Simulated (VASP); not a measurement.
# Al2W in VASP: a series of runs

The runs below take Al2W through single point, molecular dynamics, with PBE.

Everything below comes from runs of VASP 6.6.1. Logs are shortened: lines on timing, memory, paths and dates and some standing lists are left out, and cuts for length are marked.

## 1. The structure

The cell holds a slab with vacuum, 9 atoms: a = 5.000 Å, b = 6.872 Å, c = 15.047 Å, α = 90.00°, β = 90.00°, γ = 88.49°.

The cell was built by a generator and needn't be a form met in nature.

## 2. Single point, PBE

INCAR reads:

```
SYSTEM = Al2W
PREC     = Accurate       ! precision mode
ENCUT    = 520            ! plane-wave cutoff, eV
EDIFF    = 1E-7           ! SCF threshold, eV
ISMEAR   = -1             ! smearing method
SIGMA    = 0.05           ! smearing width, eV
LREAL    = .False.        ! projectors in reciprocal space
LASPH    = .True.         ! aspherical terms in the spheres
NELM     = 100            ! most SCF steps
ALGO     = Normal         ! electronic algorithm
ISIF     = 2              ! what is computed and relaxed
LWAVE    = .False.        ! write WAVECAR
LCHARG   = .False.        ! write CHGCAR
GGA      = PE             ! functional
NBANDS   = 40             ! bands
```

KPOINTS reads:

```
Automatic mesh
0
Gamma
  3 2 1
  0 0 0
```

POSCAR reads:

```
Al2W
1.0
    5.0000310000      0.0000000000      0.0000000000
    0.1815450000      6.8699960000      0.0000000000
    0.0000000000      0.0000000000     15.0471750000
W Al
3 6
Direct
    0.0439742150      0.1633124677      0.2400846671
    0.3200144467      0.8790539325      0.1052454032
    0.5248663021      0.4932893702      0.2410204573
    0.0835448902      0.1682610878      0.0743608684
    0.7601220979      0.8576988982      0.0038159987
    0.5794517060      0.5343826983      0.0740499795
    0.5327876062      0.1517444843      0.1513454187
    0.7744127517      0.7901690190      0.2077875747
    0.0682715899      0.5171166039      0.1693822262
```

Potentials or basis: VASP PAW PBE potentials, release 64 (W_sv, Al).

Command:

```sh
cat potpaw_PBE.64/W_sv/POTCAR potpaw_PBE.64/Al/POTCAR > POTCAR
mpirun -np 1 vasp_std > vasp.out
```

OUTCAR:

```text
SYSTEM = Al2W
   PREC = Accurate
   ENCUT = 520
   EDIFF = 1E-7
   ISMEAR = -1
   LREAL = .False.
   LASPH = .True.
   NELM = 100
   ISIF = 2
   GGA = PE

 ion  position               nearest neighbor table
   1  0.044  0.163  0.240-   4 2.50   9 2.66   7 2.78   7 2.89   8 2.97   2 3.11   3 3.35   3 3.40

   2  0.320  0.879  0.105-   7 2.29   4 2.33   5 2.68   6 2.71   8 2.80   9 2.98   1 3.11   5 3.20
                             8 3.21   3 3.48
   3  0.525  0.493  0.241-   8 2.47   9 2.53   6 2.54   7 2.71   9 2.93   1 3.35   1 3.40   2 3.48

   4  0.084  0.168  0.074-   2 2.33   1 2.50   7 2.53   9 2.79   5 2.91   7 2.99
   5  0.760  0.858  0.004-   6 2.64   2 2.68   4 2.91   8 3.10   7 3.19   2 3.20
   6  0.579  0.534  0.074-   3 2.54   5 2.64   2 2.71   9 2.83   8 2.86   7 2.89   9 2.94
   7  0.533  0.152  0.151-   2 2.29   4 2.53   3 2.71   1 2.78   8 2.86   1 2.89   6 2.89   4 2.99
                             5 3.19
   8  0.774  0.790  0.208-   9 2.42   3 2.47   2 2.80   6 2.86   7 2.86   1 2.97   5 3.10   2 3.21

   9  0.068  0.517  0.169-   8 2.42   3 2.53   1 2.66   4 2.79   6 2.83   3 2.93   6 2.94   2 2.98

  LATTYP: Found a simple monoclinic cell.
 ALAT       =     5.0000310000
 B/A-ratio  =     3.0094163416
 C/A-ratio  =     1.3744703414
 COS(beta)  =    -0.0264165576

  Lattice vectors:

 A1 = (   5.0000310000,   0.0000000000,   0.0000000000)
 A2 = (   0.0000000000,   0.0000000000,  15.0471750000)
 A3 = (  -0.1815450000,  -6.8699960000,   0.0000000000)

Analysis of symmetry for initial positions (statically):
=====================================================================
 Subroutine PRICEL returns:
 Original cell was already a primitive cell.

 Routine SETGRP: Setting up the symmetry group for a
 simple monoclinic supercell.

 Subroutine GETGRP returns: Found  1 space group operations
 (whereof  1 operations were pure point group operations)
 out of a pool of  4 trial point group operations.

The static configuration has the point symmetry C_1 .

Analysis of symmetry for dynamics (positions and initial velocities):
=====================================================================
 Subroutine PRICEL returns:
 Original cell was already a primitive cell.

 Routine SETGRP: Setting up the symmetry group for a
 simple monoclinic supercell.

 Subroutine GETGRP returns: Found  1 space group operations
 (whereof  1 operations were pure point group operations)
 out of a pool of  4 trial point group operations.

The dynamic configuration has the point symmetry C_1 .

 Subroutine INISYM returns: Found  1 space group operations
 (whereof  1 operations are pure point group operations),
 and found     1 'primitive' translations

----------------------------------------------------------------------------------------

                                     Primitive cell

  volume of cell :     516.8734

  direct lattice vectors                    reciprocal lattice vectors
     5.000031000  0.000000000  0.000000000     0.199998760 -0.005285123  0.000000000
     0.181545000  6.869996000  0.000000000     0.000000000  0.145560492  0.000000000
     0.000000000  0.000000000 15.047175000     0.000000000  0.000000000  0.066457657

  length of vectors
     5.000031000  6.872394315 15.047175000     0.200068580  0.145560492  0.066457657

  position of ions in fractional coordinates (direct lattice)
     0.043974215  0.163312468  0.240084667
     0.320014447  0.879053932  0.105245403
     0.524866302  0.493289370  0.241020457
     0.083544890  0.168261088  0.074360868
     0.760122098  0.857698898  0.003815999
     0.579451706  0.534382698  0.074049980
     0.532787606  0.151744484  0.151345419
     0.774412752  0.790169019  0.207787575
     0.068271590  0.517116604  0.169382226

  ion indices of the primitive-cell ions
   primitive index   ion index
                 1           1
                 2           2
                 3           3
                 4           4
                 5           5
                 6           6
                 7           7
                 8           8
                 9           9

----------------------------------------------------------------------------------------

 KPOINTS: Automatic mesh

Automatic generation of k-mesh.
 Grid dimensions read from file:
 generate k-points for:    3    2    1

 Generating k-lattice:

  Cartesian coordinates                     Fractional coordinates (reciprocal lattice)
     0.066666253 -0.001761708  0.000000000     0.333333333 -0.000000000  0.000000000
     0.000000000  0.072780246  0.000000000     0.000000000  0.500000000  0.000000000
     0.000000000  0.000000000  0.066457657     0.000000000  0.000000000  1.000000000

  Length of vectors
     0.066689527  0.072780246  0.066457657

  Shift w.r.t. Gamma in fractional coordinates (k-lattice)
     0.000000000  0.000000000  0.000000000

 Subroutine IBZKPT returns following result:
 ===========================================

 Found      4 irreducible k-points:

 Following reciprocal coordinates:
            Coordinates               Weight
  0.000000  0.000000  0.000000      1.000000
  0.333333  0.000000  0.000000      2.000000
  0.000000  0.500000  0.000000      1.000000
  0.333333  0.500000  0.000000      2.000000
   k-points           NKPTS =      4   k-points in BZ     NKDIM =      4   number of bands    NBANDS=     40
   number of dos      NEDOS =    301   number of ions     NIONS =      9
   total plane-waves  NPLWV = 241920
   dimension x,y,z NGX =    40 NGY =   54 NGZ =  112
   dimension x,y,z NGXF=    80 NGYF=  108 NGZF=  224
   ions per type =               3   6
   NGX,Y,Z   is equivalent  to a cutoff of  13.30, 13.06, 12.37 a.u.
   NGXF,Y,Z  is equivalent  to a cutoff of  26.60, 26.13, 24.75 a.u.
 SYSTEM =  Al2W
   PREC   = accura    normal or accurate (medium, high low for compatibility)
   ISTART =      0    job   : 0-new  1-cont  2-samecut
   ICHARG =      2    charge: 1-file 2-atom 10-const
   ISPIN  =      1    spin polarized calculation?
   LNONCOLLINEAR =      F non collinear calculations
   LSORBIT =      F    spin-orbit coupling
   LASPH  =      T    aspherical Exc in radial PAW
   ENCUT  =  520.0 eV  38.22 Ry    6.18 a.u.   9.30 12.78 27.98*2*pi/ulx,y,z
   NELM   =    100;   NELMIN=  2; NELMDL= -5     # of ELM steps
   EDIFF  = 0.1E-06   stopping-criterion for ELM
   LREAL  =      F    real-space projection
   EDIFFG = 0.1E-05   stopping-criterion for IOM
   NSW    =      0    number of steps for IOM
   IBRION =     -1    ionic relax: 0-MD 1-quasi-New 2-CG
   NFREE  =      0    steps in history (QN), initial steepest desc. (CG)
   ISIF   =      2    stress and relaxation
   ISYM   =      2    0-nonsym 1-usesym 2-fastsym
   POTIM  = 0.5000    time-step for ionic-motion
   TEBEG  =    0.0;   TEEND  =   0.0 temperature during run
   PSTRESS=    0.0 pullay stress
   NELECT =      60.0000    total number of electrons
   NUPDOWN=      -1.0000    fix difference up-down
   EMIN   =  10.00;   EMAX   =-10.00  energy-range for DOS
   EFERMI =   0.00;   METHOD = LEGACY
   ISMEAR =    -1;   SIGMA  =   0.05  broadening in eV -4-tet -1-fermi 0-gaus
   EFERMI_NEDOS =   21; number of points for ismear=-14 and -15
   IALGO  =     38    algorithm
   IMIX   =      4    mixing-type and parameters
     AMIX     =   0.40;   BMIX     =  1.00
     AMIX_MAG =   1.60;   BMIX_MAG =  1.00
  volume/ion in A,a.u.               =      57.43       387.56
  Fermi-wavevector in a.u.,A,eV,Ry     =   0.798602  1.509139  8.677327  0.637766
  Thomas-Fermi vector in A             =   1.905545
   LORBIT       =      0    0 simple, 1 ext, 2 COOP (PROOUT), +10 PAW based schemes
   GGA     = PE    functional components
   LHFCALC =     F    Hartree Fock is set to
   AEXX    =    0.0000 exact exchange contribution
   IVDW    =     0    specifies the selected vdW correction
   LEPSILON=     F    determine dielectric tensor
   LRPA    =     F    only Hartree local field effects (RPA)
 non-spin polarized calculation
  energy-cutoff  :      520.00
  volume of cell :      516.87
 maximum number of plane-waves:     13940
 NGX is ok and might be reduce to    40
   NGX = 19   NGY = 25   NGZ = 55

 number of electron      60.0000000 magnetization

 Free energy of the ion-electron system (eV)
  ---------------------------------------------------
  ext. energy  EPLUGINS =         0.00000000
  ---------------------------------------------------
  free energy    TOTEN  =       -48.39915660 eV

  energy without entropy =      -48.31290457  energy(sigma->0) =      -48.35603059

 E-fermi :  -0.3986     XC(G=0):  -4.6421

 val. band max:       -0.4881334561   @ k =   0.3333   0.0000   0.0000
 cond. band min:      -0.3669396162   @ k =   0.3333   0.0000   0.0000
 fundamental gap:      0.1211938399
 Fermi energy:        -0.3986023562

 k-point     1 :       0.0000    0.0000    0.0000
  band No.  band energies     occupation
      1     -74.3463      2.00000
      2     -74.1231      2.00000
      3     -73.8642      2.00000
      4     -38.6344      2.00000
      5     -38.5442      2.00000
      6     -38.4558      2.00000
[... 32 lines left out ...]
     39       1.7970      0.00000
     40       2.1377      0.00000

 k-point     2 :       0.3333    0.0000    0.0000
  band No.  band energies     occupation
      1     -74.3463      2.00000
      2     -74.1231      2.00000
      3     -73.8642      2.00000
      4     -38.6352      2.00000
      5     -38.5449      2.00000
      6     -38.4555      2.00000
[... 32 lines left out ...]
     39       1.9262      0.00000
     40       2.1722      0.00000

 k-point     3 :       0.0000    0.5000    0.0000
  band No.  band energies     occupation
      1     -74.3463      2.00000
      2     -74.1231      2.00000
      3     -73.8642      2.00000
      4     -38.6345      2.00000
      5     -38.5442      2.00000
      6     -38.4560      2.00000
[... 32 lines left out ...]
     39       1.5846      0.00000
     40       2.1813      0.00000

 k-point     4 :       0.3333    0.5000    0.0000
  band No.  band energies     occupation
      1     -74.3463      2.00000
      2     -74.1231      2.00000
      3     -73.8642      2.00000
      4     -38.6352      2.00000
      5     -38.5450      2.00000
      6     -38.4557      2.00000
[... 32 lines left out ...]
     39       1.5523      0.00000
     40       2.4451      0.00000

------------------------ aborting loop because EDIFF is reached ----------------------------------------

  FORCE on cell =-STRESS in cart. coord.  units (eV):
  Direction    XX          YY          ZZ          XY          YZ          ZX
  --------------------------------------------------------------------------------------
  -------------------------------------------------------------------------------------
  Total       -6.5218215      1.3312237     -4.2309165      0.3217226      0.0756733      2.9499783
  in kB      -20.2160051      4.1264585    -13.1147761      0.9972590      0.2345681      9.1441903
  external PRESSURE =      -9.7347742 kB  Pullay stress =       0.0000000 kB

 VOLUME and BASIS-vectors are now :
 -----------------------------------------------------------------------------
  energy-cutoff  :      520.00
  volume of cell :      516.87
      direct lattice vectors                 reciprocal lattice vectors
     5.000031000  0.000000000  0.000000000     0.199998760 -0.005285123  0.000000000
     0.181545000  6.869996000  0.000000000     0.000000000  0.145560492  0.000000000
     0.000000000  0.000000000 15.047175000     0.000000000  0.000000000  0.066457657

 POSITION                                       TOTAL-FORCE (eV/Angst)
 -----------------------------------------------------------------------------------
      0.24952      1.12196      3.61260        -0.180956      0.355995     -1.355695
      1.75967      6.03910      1.58365        -1.875950     -5.026377      0.267846
      2.71390      3.38890      3.62668         0.678947     -2.238669     -0.377034
      0.44827      1.15595      1.11892        -2.218114      2.011368     -1.225122
      3.95634      5.89239      0.05742         0.597689      0.507639      1.173706
      2.99429      3.67121      1.11424         0.175315     -0.335793      0.175677
      2.69150      1.04248      2.27732         3.076252      2.675301      1.918350
      4.01554      5.42846      3.12662         0.007111      2.846063     -0.249040
      0.43524      3.55259      2.54872        -0.260293     -0.795527     -0.328688
 -----------------------------------------------------------------------------------
    total drift:                               -0.000119      0.000130      0.000087

  FREE ENERGIE OF THE ION-ELECTRON SYSTEM (eV)
  ---------------------------------------------------
  free  energy   TOTEN  =       -48.3991566042 eV

  energy  without entropy=      -48.3129045711  energy(sigma->0) =      -48.35603059
```

Wall time 3.4 min (1 thread of AMD EPYC 9R14 (Zen 4), shared host); peak memory 0.51 GiB.

What came out:

* Free energy: -48.3992 eV
* Largest force: 5.372 eV/Å
* Band gap on the k mesh: none (metal or under the smearing width)

Forces in eV/Å, atoms in the order of the input:
```
W   -0.181  0.356 -1.356
W   -1.876 -5.026  0.268
W    0.679 -2.239 -0.377
Al  -2.218  2.011 -1.225
Al   0.598  0.508  1.174
Al   0.175 -0.336  0.176
Al   3.076  2.675  1.918
Al   0.007  2.846 -0.249
Al  -0.260 -0.796 -0.329
```

Levels at points of the mesh, in eV from the Fermi level:
```tsv
k point	band 26	band 27	band 28	band 29	band 30	band 31	band 32	band 33	band 34	band 35
(0.00, 0.00, 0.00)	-0.82	-0.73	-0.58	-0.37	-0.20	0.03	0.35	0.68	0.71	1.11
(0.00, 0.50, 0.00)	-1.19	-1.04	-0.49	-0.09	0.05	0.34	0.40	0.86	1.01	1.23
```

Caveat: the k mesh is coarse (spacing up to 0.46 Å⁻¹), so the values aren't converged. Spin-orbit coupling is left out, which matters for the levels of W.

(Continued in part 2 of 2.)
